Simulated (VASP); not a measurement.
Calculation: PBE GGA, VASP's PBE PAW potentials (set 64) (plane waves; VASP 6.6.1).

The input files of a VASP run:

### KPOINTS
```
Regular mesh
0
Gamma
  8 8 8
0 0 0
```

**INCAR**
```
# general
SYSTEM  = FeO
PREC    = Accurate
ENCUT   = 520
LREAL   = F   # projection in real space or not
LASPH   = T

# electronic loop
EDIFF   = 1E-4   # SCF stop (eV)
NELM    = 100
ALGO    = Normal
LMAXMIX = 4

# smearing
ISMEAR  = 0   # Gaussian
SIGMA   = 0.05   # width (eV)

# functional
GGA     = PE   # PBE

# spin
ISPIN   = 2   # spin-polarised
MAGMOM  = 4.0 -4.0 0.0 0.0

# ions
ISIF    = 2   # forces and stress, cell fixed

# output
LWAVE   = F
LCHARG  = F
LORBIT  = 10
```

### POSCAR
```
FeO
1
    4.4166000000     2.2083000000     2.2083000000
    2.2083000000     4.4166000000     2.2083000000
    2.2083000000     2.2083000000     4.4166000000
Fe O
2 2
Direct
  0.0000000000   0.0000000000   0.0000000000
  0.5000000000   0.5000000000   0.5000000000
  0.2500000000   0.2500000000   0.2500000000
  0.7500000000   0.7500000000   0.7500000000
```

POTCAR, in this order: Fe O (PBE.64 set). Program: vasp_std.

Problem. Predict the energy per atom (σ→0), cell moment, pressure, band gap (on the k-mesh).

Solution. 
energy per atom (σ→0): -7.418 eV/atom
cell moment: 0.00 μB
band gap (on the k-mesh): none (metal, semimetal or under 0.01 eV)
pressure: -12.48 GPa

**OSZICAR**
```
...
DAV:   8    -0.297136016766E+02   -0.17424E+00   -0.20212E+00  4968   0.124E+01    0.720E+00
DAV:   9    -0.296744116364E+02    0.39190E-01   -0.62306E-01  8312   0.129E+01    0.189E+00
DAV:  10    -0.296732079673E+02    0.12037E-02   -0.16004E-01  6896   0.855E+00    0.535E-01
DAV:  11    -0.296734075130E+02   -0.19955E-03   -0.36951E-02  7296   0.224E+00    0.202E-01
DAV:  12    -0.296736157212E+02   -0.20821E-03   -0.13523E-03  5734   0.412E-01    0.118E-01
DAV:  13    -0.296737261999E+02   -0.11048E-03   -0.38556E-04  2684   0.246E-01    0.933E-02
DAV:  14    -0.296737149642E+02    0.11236E-04   -0.18915E-04  2396   0.237E-01
   1 F= -.29673715E+02 E0= -.29670187E+02  d E =-.705506E-02  mag=     0.0000
```

The compound is FeO in the rock salt, AFM-II order structure. The cell was not relaxed at this level. The run is one of a series of settings (EDIFF = 1E-4 against the base run), some of them coarse on purpose.
